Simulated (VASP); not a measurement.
Computed with LDA (Ceperley-Alder, Perdew-Zunger), VASP's LDA PAW potentials (set 64) (plane waves; VASP).

VASP input:

POSCAR:
```
TiN
1.0
  0.0000000000   2.0773723283   2.0773723283
  2.0773723283   0.0000000000   2.0773723283
  2.0773723283   2.0773723283   0.0000000000
Ti N
1 1
Cart
  0.0000000000   0.0000000000   0.0000000000
  2.0773723283   2.0773723283   2.0773723283
```

**INCAR**
```
! general
SYSTEM   =  TiN
PREC     =  Accurate
ENCUT    =  620
LREAL    =  .FALSE.   ! projection in real space or not
LASPH    =  .TRUE.

! electronic loop
EDIFF    =  1E-6   ! SCF stop (eV)
NELM     =  100
ALGO     =  Normal   ! blocked Davidson
LMAXMIX  =  4

! smearing
ISMEAR   =  1   ! Methfessel-Paxton
SIGMA    =  0.1   ! width (eV)

! ions
IBRION   =  2
NSW      =  40   ! most ionic steps
ISIF     =  3
EDIFFG   =  -0.02   ! ionic stop
PSTRESS  =  50

! output
LWAVE    =  .FALSE.
LCHARG   =  .FALSE.
```

File KPOINTS:
```
Automatic mesh
0
Gamma
15 15 15
0 0 0
```

POTCAR, in this order: Ti_sv N (LDA.64 set). Program: vasp_std.

What will the output report for the number of irreducible k-points (NKPTS), largest plane-wave count, number of space-group operations, FFT grid (NGX, NGY, NGZ)?

- number of irreducible k-points (NKPTS): 120
- largest plane-wave count: 639
- number of space-group operations: 48
- FFT grid (NGX, NGY, NGZ): 24 × 24 × 24

The compound is TiN in the rock salt structure. It was relaxed first under an external pressure of 5 GPa. The electron count is odd and the run is not spin-polarised, which forces a metal.
